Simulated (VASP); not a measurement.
Method: PBE GGA, VASP's PBE PAW potentials (set 64) (plane waves; VASP 6.6.1).

A VASP calculation is set up with these files.

### KPOINTS
```
kpoints
0
gamma
9 7 1
```

INCAR:
```
# general
SYSTEM =RuAl(110) slab
PREC   =Normal
ENCUT  =400
LREAL  =.FALSE.
LASPH  =.TRUE.

# electronic loop
EDIFF  =1E-6
NELM   =100
NELMIN =4
ALGO   =Normal
LMAXMIX=4

# smearing
ISMEAR =1
SIGMA  =0.1

# functional
GGA    =PE

# output
LWAVE  =.FALSE.
LCHARG =.FALSE.
LORBIT =11
LVHAR  =.TRUE.

# other
LDIPOL =.TRUE.
IDIPOL =3
DIPOL  =0.5 0.5 0.5
```

File POSCAR:
```
RuAl(110) slab
1
    3.0038679033     0.0000000000     0.0000000000
    0.0000000000     4.2481111789     0.0000000000
    0.0000000000     0.0000000000    29.9379590403
Al Ru
7 7
Direct
  0.5000000000   1.0000000000   0.2884264683
  0.5000000000   0.5000000000   0.3581066190
  0.5000000000   1.0000000000   0.4290362971
  0.5000000000   0.5000000000   0.5000000000
  0.5000000000   1.0000000000   0.5709637029
  0.5000000000   0.5000000000   0.6418933810
  0.5000000000   1.0000000000   0.7115735317
  1.0000000000   0.5000000000   0.2876563508
  1.0000000000   1.0000000000   0.3587175581
  0.0000000000   0.5000000000   0.4288959873
  0.0000000000   1.0000000000   0.5000000000
  0.0000000000   0.5000000000   0.5711040127
  1.0000000000   1.0000000000   0.6412824419
  0.0000000000   0.5000000000   0.7123436492
```

POTCAR, in this order: Al Ru_pv (PBE.64 set). Program: vasp_std. Read from the step before: WAVECAR.

Output of the run:

File OSZICAR:
```
       N       E                     dE             d eps       ncg     rms          rms(c)
DAV:   1    -0.962695186323E+02   -0.96270E+02   -0.49050E-02  3729   0.784E-01    0.814E-01
DAV:   2    -0.968989117885E+02   -0.62939E+00   -0.36336E+00  3715   0.850E+00    0.641E+00
DAV:   3    -0.962593102035E+02    0.63960E+00   -0.20986E+00  3725   0.475E+00    0.533E-01
DAV:   4    -0.962593426853E+02   -0.32482E-04   -0.25714E-02  3142   0.771E-01    0.178E-01
DAV:   5    -0.962590776511E+02    0.26503E-03   -0.29705E-03  3544   0.257E-01    0.540E-02
DAV:   6    -0.962590780835E+02   -0.43242E-06   -0.41556E-04  3394   0.135E-01    0.309E-02
DAV:   7    -0.962590777716E+02    0.31190E-06   -0.10481E-04  3227   0.619E-02    0.219E-02
DAV:   8    -0.962590754553E+02    0.23164E-05   -0.97221E-06  3072   0.127E-02    0.161E-02
DAV:   9    -0.962590753556E+02    0.99673E-07   -0.47361E-06  2144   0.868E-03
   1 F= -.96259075E+02 E0= -.96260859E+02  d E =0.535057E-02
```

OUTCAR:
```
------------------------ aborting loop because EDIFF is reached ----------------------------------------
  FORCE on cell =-STRESS in cart. coord.  units (eV):
  Direction    XX          YY          ZZ          XY          YZ          ZX
  --------------------------------------------------------------------------------------
  Total       -4.1340618     -6.2336520     -0.9347162      0.0000000      0.0000000      0.0000000
  in kB      -17.3375868    -26.1429288     -3.9200486      0.0000000      0.0000000      0.0000000
  external PRESSURE =     -15.8001881 kB  Pullay stress =       0.0000000 kB
  volume of cell :      382.03
      direct lattice vectors                 reciprocal lattice vectors
     3.003867903  0.000000000  0.000000000     0.332904120  0.000000000  0.000000000
     0.000000000  4.248111179  0.000000000     0.000000000  0.235398736  0.000000000
     0.000000000  0.000000000 29.937959040     0.000000000  0.000000000  0.033402411
 POSITION                                       TOTAL-FORCE (eV/Angst)
 -----------------------------------------------------------------------------------
      1.50193      0.00000      8.63490         0.000000      0.000000     -0.005981
      1.50193      2.12406     10.72098         0.000000      0.000000      0.010569
      1.50193      0.00000     12.84447        -0.000000     -0.000000      0.000480
      1.50193      2.12406     14.96898         0.000000      0.000000     -0.000000
      1.50193      0.00000     17.09349         0.000000      0.000000     -0.000480
      1.50193      2.12406     19.21698         0.000000     -0.000000     -0.010569
      1.50193      0.00000     21.30306         0.000000      0.000000      0.005981
      0.00000      2.12406      8.61184         0.000000      0.000000      0.026992
      0.00000      0.00000     10.73927        -0.000000      0.000000     -0.005140
      0.00000      2.12406     12.84027        -0.000000      0.000000      0.000328
      0.00000      0.00000     14.96898         0.000000      0.000000     -0.000000
      0.00000      2.12406     17.09769         0.000000      0.000000     -0.000328
      0.00000      0.00000     19.19869         0.000000      0.000000      0.005140
      0.00000      2.12406     21.32611         0.000000     -0.000000     -0.026992
 -----------------------------------------------------------------------------------
    total drift:                               -0.000000      0.000000      0.000000
  FREE ENERGIE OF THE ION-ELECTRON SYSTEM (eV)
  ---------------------------------------------------
  free  energy   TOTEN  =       -96.2590753556 eV

  energy  without entropy=      -96.2644259266  energy(sigma->0) =      -96.26085888

 total charge

# of ion       s       p       d       tot
------------------------------------------
    1        0.426   0.368   0.000   0.794
    2        0.389   0.413   0.000   0.802
    3        0.389   0.414   0.000   0.803
    4        0.390   0.412   0.000   0.802
    5        0.389   0.414   0.000   0.803
    6        0.389   0.413   0.000   0.802
    7        0.426   0.368   0.000   0.794
    8        0.310   6.163   6.167  12.640
    9        0.331   6.240   6.201  12.773
   10        0.334   6.244   6.181  12.760
   11        0.335   6.235   6.200  12.770
   12        0.334   6.244   6.181  12.760
   13        0.331   6.240   6.201  12.773
   14        0.310   6.163   6.167  12.640
--------------------------------------------------
tot          5.084  46.333  43.300  94.717
```
(Selected blocks of OUTCAR.)

The cell is a thin slab with vacuum, built from RuAl (CsCl type): (110) face.
